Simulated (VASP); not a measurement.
Method: PBE GGA, VASP's PBE PAW potentials (set 64) (plane waves; VASP 6.6.1).

The input files of a VASP run:

File KPOINTS:
```
kpoints
0
Gamma
14 14 14
0 0 0
```

### POSCAR
```
Ag
2.9355660
  0.0000000000   0.7053412951   0.7088680016
  0.7053412951   0.0000000000   0.7088680016
  0.7053412951   0.7053412951   0.0000000000
Ag
1
direct
  0.0000000000   0.0000000000   0.0000000000
```

INCAR:
```
EDIFF=1E-7
LMAXMIX=4
NELM=100   ! most electronic steps
GGA=PE   ! PBE
LASPH=.TRUE.
LREAL=.FALSE.   ! projection in real space or not
SYSTEM=Ag
LCHARG=.FALSE.
ALGO=Normal   ! blocked Davidson
SIGMA=0.1   ! width (eV)
ISMEAR=1   ! Methfessel-Paxton
LWAVE=.FALSE.
ENCUT=480   ! plane-wave cut-off (eV)
ISIF=2   ! forces and stress, cell fixed
PREC=Accurate
```

POTCAR, in this order: Ag (PBE.64 set). Program: vasp_std.

What will the output report for the number of irreducible k-points (NKPTS), number of bands (NBANDS), largest plane-wave count, number of space-group operations, FFT grid (NGX, NGY, NGZ)?

number of irreducible k-points (NKPTS): 244
number of bands (NBANDS): 9
largest plane-wave count: 444
number of space-group operations: 16
FFT grid (NGX, NGY, NGZ): 24 × 24 × 24

The compound is Ag in the fcc structure. This cell was strained or had an atom moved on purpose.
